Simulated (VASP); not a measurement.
All values below come from PBE GGA, VASP's PBE PAW potentials (set 64) (plane waves; VASP).

A VASP calculation is set up with these files.

POSCAR:
```
Ga31Sb33
1.0
 12.4495035576   0.0000000000   0.0000000000
  0.0000000000  12.4495035576   0.0000000000
  0.0000000000   0.0000000000  12.4495035576
Ga Sb
31 33
direct
  0.5000000000   0.0000000000   0.0000000000
  0.7500000000   0.2500000000   0.0000000000
  0.7500000000   0.0000000000   0.2500000000
  0.0000000000   0.0000000000   0.0000000000
  0.2500000000   0.2500000000   0.0000000000
  0.5000000000   0.5000000000   0.0000000000
  0.7500000000   0.7500000000   0.0000000000
  0.2500000000   0.0000000000   0.2500000000
  0.5000000000   0.2500000000   0.2500000000
  0.7500000000   0.5000000000   0.2500000000
  0.5000000000   0.0000000000   0.5000000000
  0.7500000000   0.2500000000   0.5000000000
  0.7500000000   0.0000000000   0.7500000000
  0.0000000000   0.5000000000   0.0000000000
  0.2500000000   0.7500000000   0.0000000000
  0.0000000000   0.2500000000   0.2500000000
  0.2500000000   0.5000000000   0.2500000000
  0.5000000000   0.7500000000   0.2500000000
  0.0000000000   0.0000000000   0.5000000000
  0.2500000000   0.2500000000   0.5000000000
  0.7500000000   0.7500000000   0.5000000000
  0.2500000000   0.0000000000   0.7500000000
  0.5000000000   0.2500000000   0.7500000000
  0.7500000000   0.5000000000   0.7500000000
  0.0000000000   0.7500000000   0.2500000000
  0.0000000000   0.5000000000   0.5000000000
  0.2500000000   0.7500000000   0.5000000000
  0.0000000000   0.2500000000   0.7500000000
  0.2500000000   0.5000000000   0.7500000000
  0.5000000000   0.7500000000   0.7500000000
  0.0000000000   0.7500000000   0.7500000000
  0.6250000000   0.1250000000   0.1250000000
  0.8750000000   0.3750000000   0.1250000000
  0.8750000000   0.1250000000   0.3750000000
  0.1250000000   0.1250000000   0.1250000000
  0.3750000000   0.3750000000   0.1250000000
  0.6250000000   0.6250000000   0.1250000000
  0.8750000000   0.8750000000   0.1250000000
  0.3750000000   0.1250000000   0.3750000000
  0.6253820000   0.3788300000   0.3782570000
  0.8750000000   0.6250000000   0.3750000000
  0.6250000000   0.1250000000   0.6250000000
  0.8750000000   0.3750000000   0.6250000000
  0.8750000000   0.1250000000   0.8750000000
  0.1250000000   0.6250000000   0.1250000000
  0.3750000000   0.8750000000   0.1250000000
  0.1250000000   0.3750000000   0.3750000000
  0.3758670000   0.6265640000   0.3753310000
  0.6250000000   0.8750000000   0.3750000000
  0.1250000000   0.1250000000   0.6250000000
  0.3759950000   0.3788390000   0.6263570000
  0.4995640000   0.4977410000   0.5031610000
  0.6230490000   0.6216430000   0.6264250000
  0.8750000000   0.8750000000   0.6250000000
  0.3750000000   0.1250000000   0.8750000000
  0.6250000000   0.3750000000   0.8750000000
  0.8750000000   0.6250000000   0.8750000000
  0.1250000000   0.8750000000   0.3750000000
  0.1250000000   0.6250000000   0.6250000000
  0.3750000000   0.8750000000   0.6250000000
  0.1250000000   0.3750000000   0.8750000000
  0.3750000000   0.6250000000   0.8750000000
  0.6250000000   0.8750000000   0.8750000000
  0.1250000000   0.8750000000   0.8750000000
```

KPOINTS:
```
Automatic mesh
0
Gamma
1 1 1
0 0 0
```

INCAR:
```
SYSTEM = Ga31Sb33
PREC = Normal
ENCUT = 400
EDIFF = 1E-5
NELM = 100
ALGO = Fast
LREAL = Auto
LASPH = .TRUE.
ISMEAR = 0
SIGMA = 0.05
GGA = PE
LMAXMIX = 4
LWAVE = .FALSE.
LCHARG = .FALSE.
NELMIN = 4
ISYM = 0
NELECT = 260.0
IBRION = 2
ISIF = 2
NSW = 60
EDIFFG = -0.03
```

POTCAR, in this order: Ga Sb (PBE.64 set). Program: vasp_gam.

What VASP printed:

### OSZICAR
```
       N       E                     dE             d eps       ncg     rms          rms(c)
DAV:   1     0.171090595062E+04    0.17109E+04   -0.83354E+04   326   0.108E+03
DAV:   2    -0.658350514938E+01   -0.17175E+04   -0.16555E+04   412   0.196E+02
DAV:   3    -0.217223050133E+03   -0.21064E+03   -0.20275E+03   388   0.753E+01
DAV:   4    -0.224749731351E+03   -0.75267E+01   -0.74513E+01   372   0.145E+01
DAV:   5    -0.224904457262E+03   -0.15473E+00   -0.15402E+00   420   0.236E+00    0.205E+01
RMM:   6    -0.222390304309E+03    0.25142E+01   -0.22709E+00   326   0.224E+00    0.124E+01
RMM:   7    -0.221746032158E+03    0.64427E+00   -0.39548E+00   332   0.314E+00    0.146E+00
RMM:   8    -0.221747492598E+03   -0.14604E-02   -0.40015E-01   326   0.129E+00    0.624E-01
RMM:   9    -0.221760895072E+03   -0.13402E-01   -0.89451E-02   337   0.587E-01    0.461E-01
RMM:  10    -0.221764492230E+03   -0.35972E-02   -0.21845E-02   336   0.315E-01    0.208E-01
RMM:  11    -0.221764848117E+03   -0.35589E-03   -0.55255E-03   338   0.151E-01    0.133E-01
RMM:  12    -0.221765124053E+03   -0.27594E-03   -0.11409E-03   344   0.690E-02    0.203E-02
RMM:  13    -0.221765145468E+03   -0.21415E-04   -0.39184E-04   331   0.370E-02    0.173E-02
RMM:  14    -0.221765148507E+03   -0.30388E-05   -0.41222E-05   232   0.138E-02
   1 F= -.22176515E+03 E0= -.22174816E+03  d E =-.221765E+03
       N       E                     dE             d eps       ncg     rms          rms(c)
DAV:   1    -0.222506119898E+03   -0.74097E+00   -0.14574E+01   348   0.639E+00    0.182E+00
RMM:   2    -0.222585670369E+03   -0.79550E-01   -0.10067E+00   326   0.136E+00    0.640E-01
RMM:   3    -0.222600025227E+03   -0.14355E-01   -0.17123E-01   334   0.606E-01    0.200E-01
RMM:   4    -0.222602106126E+03   -0.20809E-02   -0.28787E-02   353   0.271E-01    0.209E-01
RMM:   5    -0.222602096148E+03    0.99782E-05   -0.30239E-03   331   0.114E-01    0.603E-02
RMM:   6    -0.222602180985E+03   -0.84837E-04   -0.11823E-03   332   0.666E-02    0.286E-02
RMM:   7    -0.222602189249E+03   -0.82642E-05   -0.37120E-04   319   0.360E-02    0.297E-02
RMM:   8    -0.222602200553E+03   -0.11303E-04   -0.10226E-04   286   0.179E-02    0.148E-02
RMM:   9    -0.222602199907E+03    0.64530E-06   -0.17603E-05   210   0.799E-03
   2 F= -.22260220E+03 E0= -.22260197E+03  d E =-.837051E+00
       N       E                     dE             d eps       ncg     rms          rms(c)
DAV:   1    -0.222805525505E+03   -0.20332E+00   -0.28923E+01   332   0.899E+00    0.193E+00
RMM:   2    -0.222953795533E+03   -0.14827E+00   -0.19271E+00   326   0.190E+00    0.720E-01
RMM:   3    -0.222984121864E+03   -0.30326E-01   -0.32570E-01   334   0.844E-01    0.318E-01
RMM:   4    -0.222988455376E+03   -0.43335E-02   -0.58394E-02   353   0.380E-01    0.254E-01
RMM:   5    -0.222988580787E+03   -0.12541E-03   -0.67261E-03   331   0.167E-01    0.747E-02
RMM:   6    -0.222988832523E+03   -0.25174E-03   -0.24134E-03   342   0.914E-02    0.260E-02
RMM:   7    -0.222988874531E+03   -0.42008E-04   -0.60999E-04   331   0.423E-02    0.237E-02
RMM:   8    -0.222988885141E+03   -0.10610E-04   -0.13516E-04   302   0.212E-02    0.832E-03
RMM:   9    -0.222988888582E+03   -0.34414E-05   -0.22034E-05   210   0.954E-03
   3 F= -.22298889E+03 E0= -.22298889E+03  d E =-.122374E+01
       N       E                     dE             d eps       ncg     rms          rms(c)
DAV:   1    -0.223047941213E+03   -0.59056E-01   -0.16955E+00   348   0.224E+00    0.513E-01
RMM:   2    -0.223056999985E+03   -0.90588E-02   -0.11427E-01   326   0.507E-01    0.173E-01
RMM:   3    -0.223058795907E+03   -0.17959E-02   -0.17685E-02   336   0.217E-01    0.700E-02
RMM:   4    -0.223059043016E+03   -0.24711E-03   -0.29395E-03   342   0.913E-02    0.531E-02
RMM:   5    -0.223059075978E+03   -0.32962E-04   -0.48490E-04   335   0.438E-02    0.208E-02
RMM:   6    -0.223059089642E+03   -0.13664E-04   -0.12620E-04   308   0.216E-02    0.653E-03
RMM:   7    -0.223059091553E+03   -0.19115E-05   -0.21280E-05   210   0.897E-03
   4 F= -.22305909E+03 E0= -.22305909E+03  d E =-.702030E-01
       N       E                     dE             d eps       ncg     rms          rms(c)
DAV:   1    -0.223067434797E+03   -0.83452E-02   -0.58743E-01   348   0.132E+00    0.290E-01
RMM:   2    -0.223070446644E+03   -0.30118E-02   -0.38214E-02   326   0.296E-01    0.958E-02
RMM:   3    -0.223071049695E+03   -0.60305E-03   -0.58879E-03   338   0.126E-01    0.418E-02
RMM:   4    -0.223071125108E+03   -0.75412E-04   -0.93470E-04   339   0.529E-02    0.306E-02
RMM:   5    -0.223071138209E+03   -0.13101E-04   -0.17852E-04   330   0.260E-02    0.121E-02
RMM:   6    -0.223071142316E+03   -0.41076E-05   -0.39921E-05   233   0.124E-02
   5 F= -.22307114E+03 E0= -.22307114E+03  d E =-.822537E-01
       N       E                     dE             d eps       ncg     rms          rms(c)
DAV:   1    -0.223071246927E+03   -0.10872E-03   -0.11259E-02   372   0.183E-01    0.408E-02
RMM:   2    -0.223071306136E+03   -0.59210E-04   -0.74748E-04   326   0.413E-02    0.128E-02
RMM:   3    -0.223071318455E+03   -0.12318E-04   -0.11959E-04   282   0.178E-02    0.628E-03
RMM:   4    -0.223071319969E+03   -0.15147E-05   -0.18446E-05   204   0.759E-03
   6 F= -.22307132E+03 E0= -.22307132E+03  d E =-.824314E-01
       N       E                     dE             d eps       ncg     rms          rms(c)
DAV:   1    -0.223081126579E+03   -0.98081E-02   -0.27417E-01   332   0.983E-01    0.221E-01
RMM:   2    -0.223082594509E+03   -0.14679E-02   -0.18814E-02   326   0.230E-01    0.706E-02
RMM:   3    -0.223082845781E+03   -0.25127E-03   -0.28351E-03   332   0.943E-02    0.325E-02
RMM:   4    -0.223082881333E+03   -0.35552E-04   -0.50442E-04   347   0.404E-02    0.237E-02
RMM:   5    -0.223082887180E+03   -0.58468E-05   -0.96517E-05   320   0.195E-02
   7 F= -.22308289E+03 E0= -.22308289E+03  d E =-.115672E-01
       N       E                     dE             d eps       ncg     rms          rms(c)
DAV:   1    -0.223084578549E+03   -0.16972E-02   -0.18173E-01   340   0.801E-01    0.180E-01
RMM:   2    -0.223085565602E+03   -0.98705E-03   -0.12632E-02   326   0.189E-01    0.569E-02
RMM:   3    -0.223085739230E+03   -0.17363E-03   -0.19262E-03   332   0.778E-02    0.275E-02
RMM:   4    -0.223085765231E+03   -0.26001E-04   -0.35396E-04   353   0.336E-02    0.204E-02
RMM:   5    -0.223085768826E+03   -0.35950E-05   -0.61025E-05   276   0.157E-02
   8 F= -.22308577E+03 E0= -.22308577E+03  d E =-.144489E-01
       N       E                     dE             d eps       ncg     rms          rms(c)
DAV:   1    -0.223088174546E+03   -0.24093E-02   -0.12689E-01   332   0.672E-01    0.131E-01
RMM:   2    -0.223088892482E+03   -0.71794E-03   -0.85832E-03   326   0.155E-01    0.426E-02
RMM:   3    -0.223089007323E+03   -0.11484E-03   -0.12516E-03   331   0.637E-02    0.199E-02
RMM:   4    -0.223089023290E+03   -0.15967E-04   -0.23437E-04   346   0.278E-02    0.138E-02
RMM:   5    -0.223089025747E+03   -0.24566E-05   -0.37429E-05   236   0.126E-02
   9 F= -.22308903E+03 E0= -.22308902E+03  d E =-.325692E-02
```

OUTCAR:
```
------------------------ aborting loop because EDIFF is reached ----------------------------------------
  FORCE on cell =-STRESS in cart. coord.  units (eV):
  Direction    XX          YY          ZZ          XY          YZ          ZX
  --------------------------------------------------------------------------------------
  Total       39.2948819     39.3044733     39.2504686     -0.0638239     -0.0862500     -0.0367884
  in kB       32.6280012     32.6359653     32.5911231     -0.0529954     -0.0716165     -0.0305468
  external PRESSURE =      32.6183632 kB  Pullay stress =       0.0000000 kB
  volume of cell :     1929.55
      direct lattice vectors                 reciprocal lattice vectors
    12.449503558  0.000000000  0.000000000     0.080324488  0.000000000  0.000000000
     0.000000000 12.449503558  0.000000000     0.000000000  0.080324488  0.000000000
     0.000000000  0.000000000 12.449503558     0.000000000  0.000000000  0.080324488
  FREE ENERGIE OF THE ION-ELECTRON SYSTEM (eV)
  ---------------------------------------------------
  free  energy   TOTEN  =      -223.0890257467 eV

  energy  without entropy=     -223.0890240174  energy(sigma->0) =     -223.08902488

 reached required accuracy - stopping structural energy minimisation
```
(Selected blocks of OUTCAR.)

**CONTCAR**
```
Ga31Sb33
   1.00000000000000
    12.4495035575999999    0.0000000000000000    0.0000000000000000
     0.0000000000000000   12.4495035575999999    0.0000000000000000
     0.0000000000000000    0.0000000000000000   12.4495035575999999
  Ga              Sb
    31    33
Direct
     0.4998496280275839    0.0001029137947310    0.0002067524894095
     0.7503066501131354    0.2495331213851174    0.0009392534374646
     0.7503880184466151    0.0007236009130460    0.2497292959407858
     0.9999566063609769    0.9999449395623362    0.9999395650871237
     0.2498038085318976    0.2496944702303220    0.9994497839651502
     0.4999816858571720    0.4998491015842844    0.0002268108916554
     0.7503760091756264    0.7504041670345672    0.9992445601481255
     0.2498065666628783    0.9995648639804733    0.2498494668311993
     0.4980480296344734    0.2477133387902076    0.2476843897565517
     0.7529192503475278    0.5025651230623305    0.2472426207254428
     0.4999745195057235    0.0000238404101743    0.4998865316177965
     0.7528111061041112    0.2473406111648724    0.5023301072356414
     0.7503426121660993    0.9993101778948985    0.7503040634110185
     0.9999831701799716    0.4999869227057563    0.0002876870348697
     0.2495179633511392    0.7503368820952422    0.0009521877764299
     0.9993975956417775    0.2497544260046283    0.2497101942703618
     0.2476274631982229    0.4979996164201798    0.2475666303013526
     0.5025198803578146    0.7529828307914900    0.2471088565398952
     0.9999186071329100    0.9999754968354079    0.4999809748724630
     0.2474243844337707    0.2474776468256401    0.4979293663839776
     0.7524822355484517    0.7524114916304757    0.4979140151771351
     0.2496686637235211    0.0007724019358476    0.7503812547428245
     0.5022902191230825    0.2472552913387688    0.7529143059046134
     0.7528248819877881    0.4977574157081468    0.7528777864549989
     0.0007255436663236    0.7504146439158547    0.2497412344785805
     0.0000310906046330    0.4999194079984349    0.4998341771871160
     0.2471892890369045    0.7528910540662984    0.5022194195561634
     0.0008643266391312    0.2495371025269608    0.7503728647041641
     0.2467367314554092    0.5027880606976051    0.7534031357979746
     0.4977817739051895    0.7528156080467689    0.7529523412138006
     0.9992123478652047    0.7504794658010175    0.7502646371996603
     0.6256935863137535    0.1255869888574485    0.1258521595757018
     0.8744324547780284    0.3741740844722188    0.1256862348636843
     0.8744866709169066    0.1256129409216392    0.3741579981460275
     0.1248270065858696    0.1248435438280583    0.1247999354165314
     0.3751502885501832    0.3751385566789878    0.1243535780308363
     0.6249116190640750    0.6249679865510462    0.1238663319729022
     0.8751408017661731    0.8751691106226447    0.1248903400399133
     0.3752058968040370    0.1244390934754162    0.3751340757882000
     0.6371752864658645    0.3634783287602470    0.3634830004722913
     0.8761096705555405    0.6251457169099565    0.3751927654509808
     0.6248400956915308    0.1239674648007234    0.6248350571699416
     0.8762711745897985    0.3750817849447737    0.6249744829808079
     0.8751513608007037    0.1248912830074390    0.8751535801387779
     0.1255607337206951    0.6257176590476642    0.1258174482145187
     0.3740896091341284    0.8746117571320368    0.1256916629399986
     0.1243337408245087    0.3751798694960841    0.3750693909804580
     0.3631608718263898    0.6374913437634167    0.3631173953334229
     0.6250847759773235    0.8759313311524953    0.3751956418933735
     0.1255777752717917    0.1254996039371246    0.6257723320508096
     0.3621044192217558    0.3624737269218317    0.6384875795709476
     0.4991488321504075    0.4994352935500391    0.5011508833091283
     0.6368485523805801    0.6367285023613899    0.6374234409193348
     0.8742699221823123    0.8744446746086382    0.6257329158339665
     0.3741671416192822    0.1255593604361608    0.8745469603417573
     0.6250070707065326    0.3750145733761880    0.8762656303134153
     0.8745639786648038    0.6258456171112220    0.8745519341056475
     0.1256108484255279    0.8746538191476398    0.3741245446467205
     0.1237917306770686    0.6250628195058708    0.6247566562058201
     0.3750980290119126    0.8761238276018984    0.6249415105175926
     0.1253926411915102    0.3740524454894774    0.8747937859444503
     0.3751390743380803    0.6251489135413862    0.8765353302902871
     0.6258686520650847    0.8746417200143947    0.8746092928260917
     0.1248820289427794    0.8751772228225557    0.8751228525819134
```

### OUTCAR
```
 val. band max:        3.5805591306   @ k =   0.0000   0.0000   0.0000

 cond. band min:       3.9185131705   @ k =   0.0000   0.0000   0.0000


 Fermi energy:         3.7496390466

 k-point     1 :       0.0000    0.0000    0.0000
  band No.  band energies     occupation
      1      -7.6135      2.00000
      2      -7.0507      2.00000
      3      -6.8013      2.00000
      4      -6.7991      2.00000
      5      -6.7975      2.00000
      6      -6.7341      2.00000
      7      -6.7333      2.00000
      8      -6.4033      2.00000
      9      -6.2341      2.00000
     10      -6.2312      2.00000
     11      -6.2293      2.00000
     12      -6.1505      2.00000
     13      -6.1500      2.00000
     14      -6.1494      2.00000
     15      -6.1391      2.00000
     16      -6.1370      2.00000
     17      -6.1363      2.00000
     18      -6.1028      2.00000
     19      -6.1027      2.00000
     20      -6.0424      2.00000
     21      -6.0423      2.00000
     22      -6.0420      2.00000
     23      -6.0142      2.00000
     24      -5.3324      2.00000
     25      -5.3314      2.00000
     26      -5.3307      2.00000
     27      -5.2554      2.00000
     28      -5.2551      2.00000
     29      -5.2548      2.00000
     30      -5.2507      2.00000
     31      -5.2499      2.00000
     32      -5.2495      2.00000
     33      -4.5151      2.00000
     34      -3.0069      2.00000
     35      -3.0063      2.00000
     36      -2.8852      2.00000
     37      -2.8841      2.00000
     38      -2.8837      2.00000
     39      -2.8545      2.00000
     40      -2.8145      2.00000
     41      -2.8139      2.00000
     42      -2.6259      2.00000
     43      -2.5231      2.00000
     44      -2.5225      2.00000
     45      -2.5215      2.00000
     46      -2.0591      2.00000
     47      -1.8028      2.00000
     48      -1.8023      2.00000
     49      -1.8013      2.00000
     50      -1.7958      2.00000
     51      -1.7938      2.00000
...
```

The cell is charged, with a uniform compensating background. The supercell is sampled at Γ alone, which is coarse: total energies, pressure and levels can be off, energies of defects by several tenths of an eV. Unless said otherwise, spin-orbit coupling is left out, though it shifts the bands of the heavy elements here.

The cell is a supercell with a defect, built from GaSb (zinc blende): Sb_Ga, charge -2. Sb on a Ga site is a donor, so this charge is a hypothetical one: the two electrons added to the neutral cell most likely fill host-like conduction states, not a bound defect level, and the printed band edges don't give the gap of GaSb. The run is not spin-polarised, so no state with unpaired spins was tried.
